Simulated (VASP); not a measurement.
# Si in VASP: further runs

Runs on Si. Level: PBE. Tasks: single point.

Everything below comes from runs of VASP 6.6.1. Logs are shortened: lines on timing, memory, paths and dates and some standing lists are left out, and cuts for length are marked.

## Step 1: The cell of the first run

Symmetry: Fd-3m, No. 227, cubic system. Conventional cell: a = 5.471 Å, b = 5.471 Å, c = 5.471 Å, α = 90.00°, β = 90.00°, γ = 90.00°. Si (site symmetry -43m) has 4 Si at 2.37 Å within 3.1 Å.

## Step 2: Single point, PBE (strain +0.5%)

INCAR reads:

```
PREC     = Accurate       # precision mode
ENCUT    = 500            # plane-wave cutoff, eV
EDIFF    = 1E-6           # SCF threshold, eV
ISMEAR   = 0              # smearing method
SIGMA    = 0.01           # smearing width, eV
LREAL    = F              # projectors in reciprocal space
LASPH    = T              # aspherical terms in the spheres
NELM     = 120            # most SCF steps
ALGO     = Normal         # electronic algorithm
ISIF     = 2              # what is computed and relaxed
LWAVE    = F              # write WAVECAR
LCHARG   = F              # write CHGCAR
GGA      = PE             # functional
NBANDS   = 11             # bands
GGA_COMPAT= F
```

KPOINTS reads:

```
Automatic mesh
0
Gamma
  4 4 4
```

POSCAR reads:

```
Si
1.0
    0.0000000000      2.7357294902      2.7357294902
    2.7357294902      0.0000000000      2.7357294902
    2.7357294902      2.7357294902      0.0000000000
Si
2
Direct
    0.0000000000      0.0000000000      0.0000000000
    0.2500000000      0.2500000000      0.2500000000
```

Potentials or basis: VASP PAW PBE potentials, release 64 (Si).

The run is started by

```sh
> cat potpaw_PBE.64/Si/POTCAR > POTCAR
> mpirun -np 1 vasp_std > vasp.out
```

OUTCAR:

```text
PREC = Accurate
   ENCUT = 500
   EDIFF = 1E-6
   ISMEAR = 0
   LREAL = F
   LASPH = T
   NELM = 120
   ISIF = 2
   GGA = PE

 ion  position               nearest neighbor table
   1  0.000  0.000  0.000-   2 2.37   2 2.37   2 2.37   2 2.37
   2  0.250  0.250  0.250-   1 2.37   1 2.37   1 2.37   1 2.37

  LATTYP: Found a face centered cubic cell.
 ALAT       =     5.4714589804

  Lattice vectors:

 A1 = (   0.0000000000,   2.7357294902,   2.7357294902)
 A2 = (   2.7357294902,   0.0000000000,   2.7357294902)
 A3 = (   2.7357294902,   2.7357294902,   0.0000000000)

Analysis of symmetry for initial positions (statically):
=====================================================================
 Subroutine PRICEL returns:
 Original cell was already a primitive cell.

 Routine SETGRP: Setting up the symmetry group for a
 face centered cubic supercell.

 Subroutine GETGRP returns: Found 48 space group operations
 (whereof 24 operations were pure point group operations)
 out of a pool of 48 trial point group operations.

The static configuration has the point symmetry T_d .
 The point group associated with its full space group is O_h .

Analysis of symmetry for dynamics (positions and initial velocities):
=====================================================================
 Subroutine PRICEL returns:
 Original cell was already a primitive cell.

 Routine SETGRP: Setting up the symmetry group for a
 face centered cubic supercell.

 Subroutine GETGRP returns: Found 48 space group operations
 (whereof 24 operations were pure point group operations)
 out of a pool of 48 trial point group operations.

The dynamic configuration has the point symmetry T_d .
 The point group associated with its full space group is O_h .

 Subroutine INISYM returns: Found 48 space group operations
 (whereof 24 operations are pure point group operations),
 and found     1 'primitive' translations

----------------------------------------------------------------------------------------

                                     Primitive cell

  volume of cell :      40.9496

  direct lattice vectors                    reciprocal lattice vectors
     0.000000000  2.735729490  2.735729490    -0.182766608  0.182766608  0.182766608
     2.735729490  0.000000000  2.735729490     0.182766608 -0.182766608  0.182766608
     2.735729490  2.735729490  0.000000000     0.182766608  0.182766608 -0.182766608

  length of vectors
     3.868905748  3.868905748  3.868905748     0.316561051  0.316561051  0.316561051

  position of ions in fractional coordinates (direct lattice)
     0.000000000  0.000000000  0.000000000
     0.250000000  0.250000000  0.250000000

  ion indices of the primitive-cell ions
   primitive index   ion index
                 1           1
                 2           2

----------------------------------------------------------------------------------------

 KPOINTS: Automatic mesh

Automatic generation of k-mesh.
 Grid dimensions read from file:
 generate k-points for:    4    4    4

 Generating k-lattice:

  Cartesian coordinates                     Fractional coordinates (reciprocal lattice)
    -0.045691652  0.045691652  0.045691652     0.250000000  0.000000000  0.000000000
     0.045691652 -0.045691652  0.045691652     0.000000000  0.250000000  0.000000000
     0.045691652  0.045691652 -0.045691652     0.000000000  0.000000000  0.250000000

  Length of vectors
     0.079140263  0.079140263  0.079140263

  Shift w.r.t. Gamma in fractional coordinates (k-lattice)
     0.000000000  0.000000000  0.000000000

 Subroutine IBZKPT returns following result:
 ===========================================

 Found      8 irreducible k-points:

 Following reciprocal coordinates:
            Coordinates               Weight
  0.000000  0.000000  0.000000      1.000000
  0.250000  0.000000  0.000000      8.000000
  0.500000  0.000000  0.000000      4.000000
  0.250000  0.250000  0.000000      6.000000
  0.500000  0.250000  0.000000     24.000000
 -0.250000  0.250000  0.000000     12.000000
  0.500000  0.500000  0.000000      3.000000
 -0.250000  0.500000  0.250000      6.000000
   k-points           NKPTS =      8   k-points in BZ     NKDIM =      8   number of bands    NBANDS=     11
   number of dos      NEDOS =    301   number of ions     NIONS =      2
   total plane-waves  NPLWV =  21952
   dimension x,y,z NGX =    28 NGY =   28 NGZ =   28
   dimension x,y,z NGXF=    56 NGYF=   56 NGZF=   56
   ions per type =               2
   NGX,Y,Z   is equivalent  to a cutoff of  12.03, 12.03, 12.03 a.u.
   NGXF,Y,Z  is equivalent  to a cutoff of  24.06, 24.06, 24.06 a.u.
 SYSTEM =  unknown system
   PREC   = accura    normal or accurate (medium, high low for compatibility)
   ISTART =      0    job   : 0-new  1-cont  2-samecut
   ICHARG =      2    charge: 1-file 2-atom 10-const
   ISPIN  =      1    spin polarized calculation?
   LNONCOLLINEAR =      F non collinear calculations
   LSORBIT =      F    spin-orbit coupling
   LASPH  =      T    aspherical Exc in radial PAW
   ENCUT  =  500.0 eV  36.75 Ry    6.06 a.u.   7.05  7.05  7.05*2*pi/ulx,y,z
   NELM   =    120;   NELMIN=  2; NELMDL= -5     # of ELM steps
   EDIFF  = 0.1E-05   stopping-criterion for ELM
   LREAL  =      F    real-space projection
   EDIFFG = 0.1E-04   stopping-criterion for IOM
   NSW    =      0    number of steps for IOM
   IBRION =     -1    ionic relax: 0-MD 1-quasi-New 2-CG
   NFREE  =      0    steps in history (QN), initial steepest desc. (CG)
   ISIF   =      2    stress and relaxation
   ISYM   =      2    0-nonsym 1-usesym 2-fastsym
   POTIM  = 0.5000    time-step for ionic-motion
   TEBEG  =    0.0;   TEEND  =   0.0 temperature during run
   PSTRESS=    0.0 pullay stress
   NELECT =       8.0000    total number of electrons
   NUPDOWN=      -1.0000    fix difference up-down
   EMIN   =  10.00;   EMAX   =-10.00  energy-range for DOS
   EFERMI =   0.00;   METHOD = LEGACY
   ISMEAR =     0;   SIGMA  =   0.01  broadening in eV -4-tet -1-fermi 0-gaus
   EFERMI_NEDOS =   21; number of points for ismear=-14 and -15
   IALGO  =     38    algorithm
   IMIX   =      4    mixing-type and parameters
     AMIX     =   0.40;   BMIX     =  1.00
     AMIX_MAG =   1.60;   BMIX_MAG =  1.00
  volume/ion in A,a.u.               =      20.47       138.17
  Fermi-wavevector in a.u.,A,eV,Ry     =   0.949923  1.795094 12.277264  0.902353
  Thomas-Fermi vector in A             =   2.078251
   LORBIT       =      0    0 simple, 1 ext, 2 COOP (PROOUT), +10 PAW based schemes
   GGA     = PE    functional components
   LHFCALC =     F    Hartree Fock is set to
   AEXX    =    0.0000 exact exchange contribution
   IVDW    =     0    specifies the selected vdW correction
   LEPSILON=     F    determine dielectric tensor
   LRPA    =     F    only Hartree local field effects (RPA)
 non-spin polarized calculation
 Gauss-broadening in eV      SIGMA  =   0.01
  energy-cutoff  :      500.00
  volume of cell :       40.95
 maximum number of plane-waves:      1056
   NGX = 15   NGY = 15   NGZ = 15

 number of electron       8.0000000 magnetization

 Free energy of the ion-electron system (eV)
  ---------------------------------------------------
  ext. energy  EPLUGINS =         0.00000000
  ---------------------------------------------------
  free energy    TOTEN  =       -10.66534917 eV

  energy without entropy =      -10.66534917  energy(sigma->0) =      -10.66534917

 E-fermi :   5.7330     XC(G=0):  -9.2946

 val. band max:        5.6447238924   @ k =   0.0000   0.0000   0.0000
 cond. band min:       6.3824676323   @ k =   0.5000   0.5000   0.0000
 fundamental gap:      0.7377437399
 Fermi energy:         5.7329780921

 k-point     1 :       0.0000    0.0000    0.0000
  band No.  band energies     occupation
      1      -6.1680      2.00000
      2       5.6447      2.00000
      3       5.6447      2.00000
      4       5.6447      2.00000
      5       8.1830      0.00000
      6       8.1830      0.00000
      7       8.1830      0.00000
      8       8.7651      0.00000
      9      13.3310      0.00000
     10      13.3310      0.00000
     11      13.5166      0.00000

 k-point     2 :       0.2500    0.0000    0.0000
  band No.  band energies     occupation
      1      -5.3836      2.00000
      2       1.7549      2.00000
      3       4.8971      2.00000
      4       4.8971      2.00000
      5       7.5910      0.00000
      6       9.1170      0.00000
      7       9.1170      0.00000
      8      12.3849      0.00000
      9      12.8101      0.00000
     10      12.8101      0.00000
     11      14.5596      0.00000

 k-point     3 :       0.5000    0.0000    0.0000
  band No.  band energies     occupation
      1      -3.8901      2.00000
      2      -1.2269      2.00000
      3       4.4634      2.00000
      4       4.4634      2.00000
      5       7.0996      0.00000
      6       8.9743      0.00000
      7       8.9743      0.00000
      8      13.3326      0.00000
      9      16.1208      0.00000
     10      16.1208      0.00000
     11      16.8224      0.00000

 k-point     4 :       0.2500    0.2500    0.0000
  band No.  band energies     occupation
      1      -5.1061      2.00000
      2       2.1251      2.00000
      3       3.7911      2.00000
      4       3.7911      2.00000
      5       6.7820      0.00000
      6       8.7633      0.00000
      7      11.3204      0.00000
      8      11.3204      0.00000
      9      13.4977      0.00000
     10      14.5215      0.00000
     11      16.9364      0.00000

 k-point     5 :       0.5000    0.2500    0.0000
  band No.  band energies     occupation
      1      -3.5053      2.00000
      2      -0.6802      2.00000
      3       2.1764      2.00000
      4       3.4800      2.00000
      5       7.1718      0.00000
      6      10.0631      0.00000
      7      11.2773      0.00000
      8      11.5034      0.00000
      9      15.7160      0.00000
     10      16.0858      0.00000
     11      17.6719      0.00000

 k-point     6 :      -0.2500    0.2500    0.0000
  band No.  band energies     occupation
      1      -4.1650      2.00000
      2       0.2038      2.00000
      3       1.9692      2.00000
      4       4.3389      2.00000
      5       8.0661      0.00000
      6      10.3737      0.00000
      7      10.7217      0.00000
      8      11.6693      0.00000
      9      12.0795      0.00000
     10      15.1491      0.00000
     11      18.1207      0.00000

 k-point     7 :       0.5000    0.5000    0.0000
  band No.  band energies     occupation
      1      -2.1016      2.00000
      2      -2.1016      2.00000
      3       2.8450      2.00000
      4       2.8450      2.00000
      5       6.3825      0.00000
      6       6.3825      0.00000
      7      15.5606      0.00000
      8      15.5606      0.00000
      9      16.5410      0.00000
     10      16.5410      0.00000
     11      18.0615      0.00000

 k-point     8 :      -0.2500    0.5000    0.2500
  band No.  band energies     occupation
      1      -1.9468      2.00000
      2      -1.9468      2.00000
      3       1.8769      2.00000
      4       1.8769      2.00000
      5       9.9046      0.00000
      6       9.9046      0.00000
      7      10.5571      0.00000
      8      10.5571      0.00000
      9      16.0816      0.00000
     10      16.0816      0.00000
     11      18.4930      0.00000

------------------------ aborting loop because EDIFF is reached ----------------------------------------

  FORCE on cell =-STRESS in cart. coord.  units (eV):
  Direction    XX          YY          ZZ          XY          YZ          ZX
  --------------------------------------------------------------------------------------
  -------------------------------------------------------------------------------------
  Total        0.1101972      0.1101972      0.1101972      0.0000000      0.0000000      0.0000000
  in kB        4.3115329      4.3115329      4.3115329      0.0000000      0.0000000      0.0000000
  external PRESSURE =       4.3115329 kB  Pullay stress =       0.0000000 kB

 VOLUME and BASIS-vectors are now :
 -----------------------------------------------------------------------------
  energy-cutoff  :      500.00
  volume of cell :       40.95
      direct lattice vectors                 reciprocal lattice vectors
     0.000000000  2.735729490  2.735729490    -0.182766608  0.182766608  0.182766608
     2.735729490  0.000000000  2.735729490     0.182766608 -0.182766608  0.182766608
     2.735729490  2.735729490  0.000000000     0.182766608  0.182766608 -0.182766608

 POSITION                                       TOTAL-FORCE (eV/Angst)
 -----------------------------------------------------------------------------------
      0.00000      0.00000      0.00000         0.000000      0.000000      0.000000
      1.36786      1.36786      1.36786        -0.000000     -0.000000      0.000000
 -----------------------------------------------------------------------------------
    total drift:                                0.000000      0.000000     -0.000000

  FREE ENERGIE OF THE ION-ELECTRON SYSTEM (eV)
  ---------------------------------------------------
  free  energy   TOTEN  =       -10.6653491716 eV

  energy  without entropy=      -10.6653491716  energy(sigma->0) =      -10.66534917
```

It took 7.3 s on 1 thread of Intel Xeon 8259CL, shared host; peak memory 0.14 GiB.

What came out:

| Quantity | Value |
| --- | --- |
| Free energy | -10.6653 eV |
| Pressure | 0.4 GPa |
| Band gap on the k mesh | 0.74 eV, indirect (least direct gap 2.54 eV) |

Levels at points of the mesh, in eV from the valence-band top:
| k point | band 1 | band 2 | band 3 | band 4 | band 5 | band 6 | band 7 | band 8 |
| --- | --- | --- | --- | --- | --- | --- | --- | --- |
| (0.00, 0.00, 0.00) | -11.81 | 0.00 | 0.00 | 0.00 | 2.54 | 2.54 | 2.54 | 3.12 |
| (0.50, 0.00, 0.00) | -9.53 | -6.87 | -1.18 | -1.18 | 1.45 | 3.33 | 3.33 | 7.69 |
| (0.50, 0.50, 0.00) | -7.75 | -7.75 | -2.80 | -2.80 | 0.74 | 0.74 | 9.92 | 9.92 |

Caveat: the k points lie up to 0.50 Å⁻¹ apart; the cell differs from its parent crystal (strain +0.5%).

## Step 3: Single point, PBE (uniaxial x strain +4.0%)

INCAR reads:

```
PREC = Accurate
ENCUT = 500
EDIFF = 1E-6
ISMEAR = 0
SIGMA = 0.01
LREAL = False
LASPH = True
NELM = 120
ALGO = Normal
ISIF = 2
LWAVE = False
LCHARG = False
GGA = PE
NBANDS = 11
GGA_COMPAT = False
```

KPOINTS is that of step 2.

POSCAR reads:

```
Si
1.0
    0.0000000000      2.7221188957      2.7221188957
    2.8310036515      0.0000000000      2.7221188957
    2.8310036515      2.7221188957      0.0000000000
Si
2
Direct
    0.0000000000      0.0000000000      0.0000000000
    0.2500000000      0.2500000000      0.2500000000
```

Potentials or basis: VASP PAW PBE potentials, release 64 (Si).

The run is started by

```sh
> cat potpaw_PBE.64/Si/POTCAR > POTCAR
> mpirun -np 1 vasp_std > vasp.out
```

OUTCAR:

```text
PREC = Accurate
   ENCUT = 500
   EDIFF = 1E-6
   ISMEAR = 0
   LREAL = False
   LASPH = True
   NELM = 120
   ISIF = 2
   GGA = PE

 ion  position               nearest neighbor table
   1  0.000  0.000  0.000-   2 2.39   2 2.39   2 2.39   2 2.39
   2  0.250  0.250  0.250-   1 2.39   1 2.39   1 2.39   1 2.39

  LATTYP: Found a body centered tetragonal cell.
 ALAT       =     3.8496574607
 C/A-ratio  =     1.4707821049

  Lattice vectors:

 A1 = (   2.8310036515,   0.0000000000,   2.7221188957)
[... 355 lines left out ...]

------------------------ aborting loop because EDIFF is reached ----------------------------------------

  FORCE on cell =-STRESS in cart. coord.  units (eV):
  Direction    XX          YY          ZZ          XY          YZ          ZX
  --------------------------------------------------------------------------------------
  -------------------------------------------------------------------------------------
  Total       -1.1548112     -0.0960603     -0.0960603      0.0000000      0.0000000      0.0000000
  in kB      -44.0998334     -3.6683437     -3.6683437      0.0000000      0.0000000      0.0000000
  external PRESSURE =     -17.1455070 kB  Pullay stress =       0.0000000 kB

 VOLUME and BASIS-vectors are now :
 -----------------------------------------------------------------------------
  energy-cutoff  :      500.00
  volume of cell :       41.96
      direct lattice vectors                 reciprocal lattice vectors
     0.000000000  2.722118896  2.722118896    -0.176615809  0.183680441  0.183680441
     2.831003652  0.000000000  2.722118896     0.176615809 -0.183680441  0.183680441
     2.831003652  2.722118896  0.000000000     0.176615809  0.183680441 -0.183680441

 POSITION                                       TOTAL-FORCE (eV/Angst)
 -----------------------------------------------------------------------------------
      0.00000      0.00000      0.00000        -0.000000      0.000000      0.000000
      1.41550      1.36106      1.36106         0.000000     -0.000000     -0.000000
 -----------------------------------------------------------------------------------
    total drift:                                0.000000      0.000000     -0.000000

  FREE ENERGIE OF THE ION-ELECTRON SYSTEM (eV)
  ---------------------------------------------------
  free  energy   TOTEN  =       -10.6478141647 eV

  energy  without entropy=      -10.6478141647  energy(sigma->0) =      -10.64781416
```

OSZICAR:

```text
N       E                     dE             d eps       ncg     rms          rms(c)
DAV:   1     0.640807706926E+01    0.64081E+01   -0.32054E+03   286   0.558E+02
DAV:   2    -0.102543739646E+02   -0.16662E+02   -0.16161E+02   358   0.854E+01
DAV:   3    -0.108171376787E+02   -0.56276E+00   -0.56141E+00   384   0.126E+01
DAV:   4    -0.108215480625E+02   -0.44104E-02   -0.44097E-02   344   0.147E+00
DAV:   5    -0.108215795909E+02   -0.31528E-04   -0.31528E-04   370   0.109E-01    0.468E+00
DAV:   6    -0.107018424310E+02    0.11974E+00   -0.63263E-02   318   0.105E+00    0.285E+00
DAV:   7    -0.106457076113E+02    0.56135E-01   -0.12924E-01   316   0.163E+00    0.163E-01
DAV:   8    -0.106474937599E+02   -0.17861E-02   -0.62426E-03   319   0.421E-01    0.804E-02
DAV:   9    -0.106477841014E+02   -0.29034E-03   -0.28310E-04   338   0.982E-02    0.569E-02
DAV:  10    -0.106478128123E+02   -0.28711E-04   -0.25237E-05   348   0.292E-02    0.489E-03
DAV:  11    -0.106478139749E+02   -0.11626E-05   -0.24239E-06   337   0.807E-03    0.298E-03
DAV:  12    -0.106478141647E+02   -0.18976E-06   -0.55812E-07   311   0.460E-03
   1 F= -.10647814E+02 E0= -.10647814E+02  d E =-.353980E-59
```

stdout:

```text
POSCAR found type information on POSCAR Si
 POSCAR found :  1 types and       2 ions
 scaLAPACK will be used
 LDA part: xc-table for (Slater+PW92), standard interpolation
 POSCAR, INCAR and KPOINTS ok, starting setup
 FFT: planning ... GRIDC
 FFT: planning ... GRID_SOFT
 FFT: planning ... GRID
 WAVECAR not read
 entering main loop
```

Run time: 12 s. Hardware: 1 thread of Intel Xeon 8259CL, shared host; peak memory 0.15 GiB.

Results:

```
Free energy            : -10.6478 eV
Pressure               : -1.7 GPa
Band gap on the k mesh : 0.59 eV, indirect (least direct gap 2.29 eV)
```

Caveat: the k points lie up to 0.49 Å⁻¹ apart; the cell differs from its parent crystal (uniaxial x strain +4.0%). A k mesh can miss the band edges.
